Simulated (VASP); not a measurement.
VASP runs on LiBr (space group Fm-3m) share one base input (PBE GGA, plane waves, VASP's PBE PAW potentials (set 64)) and change the settings named in each case.

File KPOINTS:
```
K-points
0
Gamma
10 10 10
```

**POSCAR**
```
LiBr
1
    0.0000000000     2.7599910000     2.7599910000
    2.7599910000     0.0000000000     2.7599910000
    2.7599910000     2.7599910000     0.0000000000
Li Br
1 1
Direct
  0.0000000000   0.0000000000   0.0000000000
  0.5000000000   0.5000000000   0.5000000000
```

INCAR:
```
# general
SYSTEM   =  LiBr
PREC     =  Accurate
ENCUT    =  400
LREAL    =  .False.
LASPH    =  .True.

# electronic loop
EDIFF    =  1E-6
NELM     =  100
ALGO     =  Normal
LMAXMIX  =  4

# smearing
ISMEAR   =  -1
SIGMA    =  0.02

# functional
GGA      =  PE

# ions
ISIF     =  2

# output
LWAVE    =  .False.
LCHARG   =  .False.
```

POTCAR, in this order: Li_sv Br (PBE.64 set). Program: vasp_std.

| change | E(σ→0) (eV/atom) | pressure (GPa) | gap on the mesh (eV) |
|---|---|---|---|
| base run | -3.3456 | -0.92 | 5.02 |
| GGA = PS | … | … | … |
| GGA_COMPAT = .FALSE., LNONCOLLINEAR = .TRUE., LSORBIT = .TRUE., MAGMOM = 0.0 0.0 0.0 0.0 0.0 0.0, program vasp_ncl | -3.3581 | -0.92 | 4.84 |
| KPOINTS 4×4×4 Γ-centred mesh | -3.3405 | -0.79 | 5.02 |

Task: What belongs in the gaps?

Result: 
- GGA = PS, E(σ→0) (eV/atom): -3.4865
- GGA = PS, pressure (GPa): -2.22
- GGA = PS, gap on the mesh (eV): 4.84

Energies of different potentials or functionals have different zeros.  At this cut-off the pressure may carry a Pulay error.

The structure comes from a computed database's LiBr entry; how it stands against other phases isn't given here. The cell was not relaxed at this level, its lattice was scaled by up to 2.5 %.
